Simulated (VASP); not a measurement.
These are PBE GGA with D3 dispersion (Becke-Johnson damping), VASP's PBE PAW potentials (set 64) (plane waves; VASP) values and carry that method's errors.

A VASP calculation is set up with these files.

### INCAR
```
SYSTEM = Ge(100) with 4 H
PREC = Normal
ENCUT = 450
EDIFF = 1E-5
NELM = 100
ALGO = Normal
LREAL = Auto
LASPH = .TRUE.
ISMEAR = 0
SIGMA = 0.05
GGA = PE
IVDW = 12
LMAXMIX = 4
LWAVE = .TRUE.
LCHARG = .FALSE.
NELMIN = 4
LDIPOL = .TRUE.
IDIPOL = 3
DIPOL = 0.5 0.5 0.5
SYMPREC = 1E-4
IBRION = 2
ISIF = 2
NSW = 120
EDIFFG = -0.03
```

KPOINTS:
```
Automatic mesh
0
Gamma
4 4 1
0 0 0
```

### POSCAR
```
Ge(100) with 4 H
1
    8.1458700000     0.0000000000     0.0000000000
    0.0000000000     8.1458700000     0.0000000000
    0.0000000000     0.0000000000    27.5352000000
Ge H
32 12
Direct
  0.0000000000   0.0000000000   0.3088038644
  0.2500000000   0.0000000000   0.3595372286
  0.2500000000   0.2456345517   0.4130840816
  0.0000000000   0.2430283663   0.4654551065
  1.0000000000   0.0000000000   0.5215644047
  0.2500000000   0.0000000000   0.5750348801
  0.2500000000   0.2653328150   0.6219585267
  1.0000000000   0.3436763722   0.6683381865
  0.0000000000   0.5000000000   0.3099113605
  0.2500000000   0.5000000000   0.3615132160
  0.2500000000   0.7543654483   0.4130840816
  0.0000000000   0.7569716337   0.4654551065
  0.0000000000   0.5000000000   0.5134831946
  0.2500000000   0.5000000000   0.5640104841
  0.2500000000   0.7346671850   0.6219585267
  1.0000000000   0.6563236278   0.6683381865
  0.5000000000   0.0000000000   0.3088038644
  0.7500000000   0.0000000000   0.3595372286
  0.7500000000   0.2456345517   0.4130840816
  0.5000000000   0.2430283663   0.4654551065
  0.5000000000   0.0000000000   0.5215644047
  0.7500000000   0.0000000000   0.5750348801
  0.7500000000   0.2653328150   0.6219585267
  0.5000000000   0.3436763722   0.6683381865
  0.5000000000   0.5000000000   0.3099113605
  0.7500000000   0.5000000000   0.3615132160
  0.7500000000   0.7543654483   0.4130840816
  0.5000000000   0.7569716337   0.4654551065
  0.5000000000   0.5000000000   0.5134831946
  0.7500000000   0.5000000000   0.5640104841
  0.7500000000   0.7346671850   0.6219585267
  0.5000000000   0.6563236278   0.6683381865
  0.0000000000   0.1508917412   0.2744305036
  1.0000000000   0.8491082588   0.2744305036
  0.0000000000   0.6507968983   0.2752733956
  0.0000000000   0.3492031017   0.2752733956
  0.5000000000   0.1508917412   0.2744305036
  0.5000000000   0.8491082588   0.2744305036
  0.5000000000   0.6507968983   0.2752733956
  0.5000000000   0.3492031017   0.2752733956
  1.0000000000   0.2783318000   0.7220668830
  0.0000000000   0.7216682000   0.7220668830
  0.5000000000   0.2783318000   0.7220668830
  0.5000000000   0.7216682000   0.7220668830
```

POTCAR, in this order: Ge H (PBE.64 set). Program: vasp_std.

Output of the run:

**OSZICAR**
```
...
DAV:   4    -0.180177986952E+03    0.11784E-04   -0.57699E-04  2044   0.624E-02    0.199E-02
DAV:   5    -0.180177990317E+03   -0.33658E-05   -0.90404E-05  2020   0.307E-02
  15 F= -.18804957E+03 E0= -.18804957E+03  d E =-.627980E-02
       N       E                     dE             d eps       ncg     rms          rms(c)
DAV:   1    -0.180187592116E+03   -0.96052E-02   -0.70826E-01  1674   0.230E+00    0.238E-01
DAV:   2    -0.180190027745E+03   -0.24356E-02   -0.30407E-02  2052   0.406E-01    0.132E-01
DAV:   3    -0.180189854654E+03    0.17309E-03   -0.76146E-04  2127   0.775E-02    0.727E-02
DAV:   4    -0.180189834941E+03    0.19713E-04   -0.36406E-04  2044   0.494E-02    0.155E-02
DAV:   5    -0.180189835836E+03   -0.89473E-06   -0.57745E-05  1999   0.245E-02
  16 F= -.18805389E+03 E0= -.18805389E+03  d E =-.105971E-01
       N       E                     dE             d eps       ncg     rms          rms(c)
DAV:   1    -0.180190005031E+03   -0.17009E-03   -0.26794E-01  1684   0.144E+00    0.148E-01
DAV:   2    -0.180190786339E+03   -0.78131E-03   -0.10534E-02  2108   0.247E-01    0.799E-02
DAV:   3    -0.180190710958E+03    0.75382E-04   -0.30044E-04  2180   0.515E-02    0.426E-02
DAV:   4    -0.180190694734E+03    0.16224E-04   -0.15690E-04  2084   0.326E-02    0.104E-02
DAV:   5    -0.180190693454E+03    0.12801E-05   -0.19625E-05  1420   0.148E-02
  17 F= -.18805941E+03 E0= -.18805941E+03  d E =-.552240E-02
       N       E                     dE             d eps       ncg     rms          rms(c)
DAV:   1    -0.180189415327E+03    0.12794E-02   -0.70302E-02  1684   0.739E-01    0.773E-02
DAV:   2    -0.180189635101E+03   -0.21977E-03   -0.28894E-03  2100   0.129E-01    0.416E-02
DAV:   3    -0.180189612872E+03    0.22229E-04   -0.78895E-05  2124   0.268E-02    0.225E-02
DAV:   4    -0.180189608301E+03    0.45709E-05   -0.44030E-05  1916   0.173E-02
  18 F= -.18806073E+03 E0= -.18806073E+03  d E =-.684167E-02
       N       E                     dE             d eps       ncg     rms          rms(c)
DAV:   1    -0.180183326890E+03    0.62860E-02   -0.28066E-01  1674   0.148E+00    0.154E-01
DAV:   2    -0.180184172779E+03   -0.84589E-03   -0.11273E-02  2100   0.255E-01    0.828E-02
DAV:   3    -0.180184091098E+03    0.81682E-04   -0.31093E-04  2172   0.527E-02    0.443E-02
DAV:   4    -0.180184074171E+03    0.16926E-04   -0.16596E-04  2068   0.336E-02    0.106E-02
DAV:   5    -0.180184074676E+03   -0.50484E-06   -0.20852E-05  1444   0.153E-02
  19 F= -.18806005E+03 E0= -.18806005E+03  d E =-.615871E-02
       N       E                     dE             d eps       ncg     rms          rms(c)
DAV:   1    -0.180188153916E+03   -0.40797E-02   -0.14504E-01  1674   0.106E+00    0.109E-01
DAV:   2    -0.180188575842E+03   -0.42193E-03   -0.56492E-03  2092   0.180E-01    0.588E-02
DAV:   3    -0.180188544367E+03    0.31476E-04   -0.16334E-04  2180   0.380E-02    0.312E-02
DAV:   4    -0.180188544976E+03   -0.60973E-06   -0.84401E-05  2068   0.239E-02
  20 F= -.18806102E+03 E0= -.18806102E+03  d E =-.713165E-02
       N       E                     dE             d eps       ncg     rms          rms(c)
DAV:   1    -0.180187379864E+03    0.11645E-02   -0.16577E-01  1679   0.113E+00    0.114E-01
DAV:   2    -0.180187868312E+03   -0.48845E-03   -0.61788E-03  2076   0.188E-01    0.618E-02
DAV:   3    -0.180187829416E+03    0.38897E-04   -0.17665E-04  2079   0.380E-02    0.338E-02
DAV:   4    -0.180187823688E+03    0.57276E-05   -0.81714E-05  1996   0.241E-02
  21 F= -.18806313E+03 E0= -.18806313E+03  d E =-.210913E-02
       N       E                     dE             d eps       ncg     rms          rms(c)
DAV:   1    -0.180187546136E+03    0.28328E-03   -0.20809E-03  1709   0.127E-01    0.152E-02
DAV:   2    -0.180187553912E+03   -0.77767E-05   -0.91321E-05  2076   0.230E-02    0.819E-03
DAV:   3    -0.180187553895E+03    0.17189E-07   -0.27083E-06   984   0.483E-03    0.432E-03
DAV:   4    -0.180187554233E+03   -0.33779E-06   -0.12905E-06   935   0.322E-03
  22 F= -.18806317E+03 E0= -.18806317E+03  d E =-.215391E-02
       N       E                     dE             d eps       ncg     rms          rms(c)
DAV:   1    -0.180189098623E+03   -0.15447E-02   -0.80826E-02  1684   0.832E-01    0.760E-02
DAV:   2    -0.180189293072E+03   -0.19445E-03   -0.27023E-03  2108   0.125E-01    0.372E-02
DAV:   3    -0.180189281571E+03    0.11501E-04   -0.10065E-04  2116   0.264E-02    0.204E-02
DAV:   4    -0.180189280025E+03    0.15467E-05   -0.28905E-05  1644   0.130E-02
  23 F= -.18806530E+03 E0= -.18806530E+03  d E =-.212380E-02
       N       E                     dE             d eps       ncg     rms          rms(c)
DAV:   1    -0.180189332292E+03   -0.50721E-04   -0.47062E-02  1684   0.635E-01    0.587E-02
DAV:   2    -0.180189446821E+03   -0.11453E-03   -0.15929E-03  2108   0.958E-02    0.288E-02
DAV:   3    -0.180189440608E+03    0.62132E-05   -0.59918E-05  2052   0.203E-02    0.158E-02
DAV:   4    -0.180189439649E+03    0.95860E-06   -0.16249E-05  1284   0.101E-02
  24 F= -.18806577E+03 E0= -.18806577E+03  d E =-.259414E-02
       N       E                     dE             d eps       ncg     rms          rms(c)
DAV:   1    -0.180189575575E+03   -0.13497E-03   -0.63816E-02  1674   0.722E-01    0.672E-02
DAV:   2    -0.180189747179E+03   -0.17160E-03   -0.22043E-03  2116   0.112E-01    0.334E-02
DAV:   3    -0.180189739390E+03    0.77887E-05   -0.71623E-05  2084   0.219E-02    0.185E-02
DAV:   4    -0.180189738988E+03    0.40162E-06   -0.21506E-05  1300   0.116E-02
  25 F= -.18806704E+03 E0= -.18806704E+03  d E =-.127355E-02
       N       E                     dE             d eps       ncg     rms          rms(c)
DAV:   1    -0.180189547699E+03    0.19169E-03   -0.46671E-03  1684   0.195E-01    0.189E-02
DAV:   2    -0.180189561398E+03   -0.13700E-04   -0.16926E-04  2148   0.309E-02    0.942E-03
DAV:   3    -0.180189561016E+03    0.38248E-06   -0.39819E-06  1012   0.576E-03    0.524E-03
DAV:   4    -0.180189561307E+03   -0.29125E-06   -0.25025E-06   945   0.413E-03
  26 F= -.18806713E+03 E0= -.18806713E+03  d E =-.135987E-02
       N       E                     dE             d eps       ncg     rms          rms(c)
DAV:   1    -0.180189967707E+03   -0.40669E-03   -0.12572E-02  1778   0.291E-01    0.398E-02
DAV:   2    -0.180190069789E+03   -0.10208E-03   -0.12242E-03  2076   0.772E-02    0.172E-02
DAV:   3    -0.180190068152E+03    0.16371E-05   -0.23466E-05  1450   0.127E-02    0.105E-02
DAV:   4    -0.180190066745E+03    0.14075E-05   -0.98487E-06  1151   0.832E-03
  27 F= -.18806811E+03 E0= -.18806811E+03  d E =-.981764E-03
       N       E                     dE             d eps       ncg     rms          rms(c)
DAV:   1    -0.180189777293E+03    0.29086E-03   -0.51744E-03  1788   0.187E-01    0.261E-02
DAV:   2    -0.180189818961E+03   -0.41667E-04   -0.51312E-04  2092   0.498E-02    0.113E-02
DAV:   3    -0.180189818136E+03    0.82468E-06   -0.10540E-05  1207   0.845E-03    0.681E-03
DAV:   4    -0.180189817077E+03    0.10587E-05   -0.42331E-06  1044   0.553E-03
  28 F= -.18806817E+03 E0= -.18806817E+03  d E =-.103971E-02
       N       E                     dE             d eps       ncg     rms          rms(c)
DAV:   1    -0.180189991281E+03   -0.17315E-03   -0.98796E-04  1753   0.815E-02    0.110E-02
DAV:   2    -0.180189999437E+03   -0.81553E-05   -0.92456E-05  2004   0.214E-02    0.482E-03
DAV:   3    -0.180189999758E+03   -0.32097E-06   -0.14576E-06   905   0.358E-03    0.291E-03
DAV:   4    -0.180190000647E+03   -0.88936E-06   -0.12496E-06   941   0.303E-03
  29 F= -.18806822E+03 E0= -.18806822E+03  d E =-.108783E-02
```

**OUTCAR**
```
------------------------ aborting loop because EDIFF is reached ----------------------------------------
 Edisp (eV)   -7.87822
  FORCE on cell =-STRESS in cart. coord.  units (eV):
  Direction    XX          YY          ZZ          XY          YZ          ZX
  --------------------------------------------------------------------------------------
  Total      -4.03876    -1.12620    -1.32682     0.00000     0.00000     0.00000
  in kB      -3.54157    -0.98756    -1.16348     0.00000     0.00000     0.00000
  external pressure =       -1.90 kB  Pullay stress =        0.00 kB
  volume of cell :     1827.10
      direct lattice vectors                 reciprocal lattice vectors
     8.145870000  0.000000000  0.000000000     0.122761596  0.000000000  0.000000000
     0.000000000  8.145870000  0.000000000     0.000000000  0.122761596  0.000000000
     0.000000000  0.000000000 27.535200000     0.000000000  0.000000000  0.036317150
 POSITION                                       TOTAL-FORCE (eV/Angst)
 -----------------------------------------------------------------------------------
      0.00000      0.00000      8.49468        -0.000000      0.000000      0.003138
      2.03647      0.00000      9.89314        -0.000000      0.000000     -0.008845
      2.03647      1.98423     11.38604        -0.000000     -0.009786     -0.000131
      0.00000      1.97737     12.80794        -0.000000      0.006542      0.019068
      0.00000      0.00000     14.33697        -0.000000      0.000000      0.011010
      2.03647      0.00000     15.79468        -0.000000      0.000000      0.016637
      2.03647      2.15721     17.08944        -0.000000      0.013136     -0.018535
      0.00000      2.80739     18.35359        -0.000000      0.001843     -0.001487
      0.00000      4.07294      8.63324        -0.000000      0.000000     -0.023523
      2.03647      4.07294     10.03109        -0.000000      0.000000     -0.000056
      2.03647      6.16164     11.38604        -0.000000      0.009786     -0.000131
      0.00000      6.16850     12.80794        -0.000000     -0.006542      0.019068
      0.00000      4.07294     14.12432        -0.000000      0.000000     -0.012454
      2.03647      4.07294     15.50724        -0.000000      0.000000      0.028183
      2.03647      5.98866     17.08944        -0.000000     -0.013136     -0.018535
      0.00000      5.33848     18.35359        -0.000000     -0.001843     -0.001487
      4.07294      0.00000      8.49468        -0.000000      0.000000      0.003138
      6.10940      0.00000      9.89314        -0.000000      0.000000     -0.008845
      6.10940      1.98423     11.38604        -0.000000     -0.009786     -0.000131
      4.07294      1.97737     12.80794        -0.000000      0.006542      0.019068
      4.07294      0.00000     14.33697        -0.000000      0.000000      0.011010
      6.10940      0.00000     15.79468        -0.000000      0.000000      0.016637
      6.10940      2.15721     17.08944        -0.000000      0.013136     -0.018535
      4.07294      2.80739     18.35359        -0.000000      0.001843     -0.001487
      4.07294      4.07294      8.63324        -0.000000      0.000000     -0.023523
      6.10940      4.07294     10.03109        -0.000000      0.000000     -0.000056
      6.10940      6.16164     11.38604         0.000000      0.009786     -0.000131
      4.07294      6.16850     12.80794        -0.000000     -0.006542      0.019068
      4.07294      4.07294     14.12432        -0.000000      0.000000     -0.012454
      6.10940      4.07294     15.50724        -0.000000      0.000000      0.028183
      6.10940      5.98866     17.08944        -0.000000     -0.013136     -0.018535
      4.07294      5.33848     18.35359        -0.000000     -0.001843     -0.001487
      0.00000      1.23346      7.55129        -0.000000     -0.021825      0.003030
      0.00000      6.91241      7.55129        -0.000000      0.021825      0.003030
      0.00000      5.30502      7.69250        -0.000000     -0.006434      0.006276
      0.00000      2.84085      7.69250         0.000000      0.006434      0.006276
      4.07294      1.23346      7.55129         0.000000     -0.021825      0.003030
      4.07294      6.91241      7.55129         0.000000      0.021825      0.003030
      4.07294      5.30502      7.69250        -0.000000     -0.006434      0.006276
      4.07294      2.84085      7.69250         0.000000      0.006434      0.006276
      0.00000      2.27381     19.82672        -0.000000      0.003671     -0.015265
      0.00000      5.87206     19.82672        -0.000000     -0.003671     -0.015265
      4.07294      2.27381     19.82672        -0.000000      0.003671     -0.015265
      4.07294      5.87206     19.82672        -0.000000     -0.003671     -0.015265
 -----------------------------------------------------------------------------------
    total drift:                                0.000000      0.000000     -0.184543
  FREE ENERGIE OF THE ION-ELECTRON SYSTEM (eV)
  ---------------------------------------------------
  free  energy   TOTEN  =      -188.0682160094 eV

  energy  without entropy=     -188.0682160094  energy(sigma->0) =     -188.06821601

 reached required accuracy - stopping structural energy minimisation
```
(Selected blocks of OUTCAR.)

File CONTCAR:
```
Ge(100) with 4 H
   1.00000000000000
     8.1458700000000004    0.0000000000000000    0.0000000000000000
     0.0000000000000000    8.1458700000000004    0.0000000000000000
     0.0000000000000000    0.0000000000000000   27.5351999999999997
  Ge              H
    32    12
Direct
     0.0000000000000000    0.0000000000000000    0.3085024199948550
     0.2500000000000000    0.0000000000000000    0.3592905618198132
     0.2500000000000000    0.2435874675965672    0.4135085602121025
     0.0000000000000000    0.2427448450918502    0.4651477210625444
     0.0000000000000000    0.0000000000000000    0.5206779490553971
     0.2500000000000000    0.0000000000000000    0.5736176275743577
     0.2500000000000000    0.2648220484260234    0.6206397936110227
     0.0000000000000000    0.3446398056709756    0.6665500126407508
     0.0000000000000000    0.5000000000000000    0.3135346155792433
     0.2500000000000000    0.5000000000000000    0.3643007007370517
     0.2500000000000000    0.7564125324034324    0.4135085602121025
     0.0000000000000000    0.7572551549081495    0.4651477210625444
     0.0000000000000000    0.5000000000000000    0.5129550056128870
     0.2500000000000000    0.5000000000000000    0.5631789294678168
     0.2500000000000000    0.7351779515739763    0.6206397936110227
     0.0000000000000000    0.6553601943290244    0.6665500126407508
     0.5000000000000000    0.0000000000000000    0.3085024199948550
     0.7500000000000000    0.0000000000000000    0.3592905618198132
     0.7500000000000000    0.2435874675965672    0.4135085602121025
     0.5000000000000000    0.2427448450918502    0.4651477210625444
     0.5000000000000000    0.0000000000000000    0.5206779490553971
     0.7500000000000000    0.0000000000000000    0.5736176275743577
     0.7500000000000000    0.2648220484260234    0.6206397936110227
     0.5000000000000000    0.3446398056709756    0.6665500126407508
     0.5000000000000000    0.5000000000000000    0.3135346155792433
     0.7500000000000000    0.5000000000000000    0.3643007007370517
     0.7500000000000000    0.7564125324034324    0.4135085602121025
     0.5000000000000000    0.7572551549081495    0.4651477210625444
     0.5000000000000000    0.5000000000000000    0.5129550056128870
     0.7500000000000000    0.5000000000000000    0.5631789294678168
     0.7500000000000000    0.7351779515739763    0.6206397936110227
     0.5000000000000000    0.6553601943290244    0.6665500126407508
     0.0000000000000000    0.1514213721532876    0.2742413945931715
     0.0000000000000000    0.8485786278467123    0.2742413945931715
     0.0000000000000000    0.6512523904499672    0.2793696268796904
     0.0000000000000000    0.3487476095500330    0.2793696268796904
     0.5000000000000000    0.1514213721532876    0.2742413945931715
     0.5000000000000000    0.8485786278467123    0.2742413945931715
     0.5000000000000000    0.6512523904499672    0.2793696268796904
     0.5000000000000000    0.3487476095500330    0.2793696268796904
     0.0000000000000000    0.2791366176853021    0.7200499860800066
     0.0000000000000000    0.7208633823146977    0.7200499860800066
     0.5000000000000000    0.2791366176853021    0.7200499860800066
     0.5000000000000000    0.7208633823146977    0.7200499860800066
```

The cell is a thin slab with vacuum, built from Ge (diamond). The 4 H of the title sit on the dimers of the upper face; the other 8 H cap the lower face as dihydrides. The relaxation kept the mirror symmetry of the start, so these dihydrides could not tilt away from each other, and a lower, tilted arrangement was not tried.
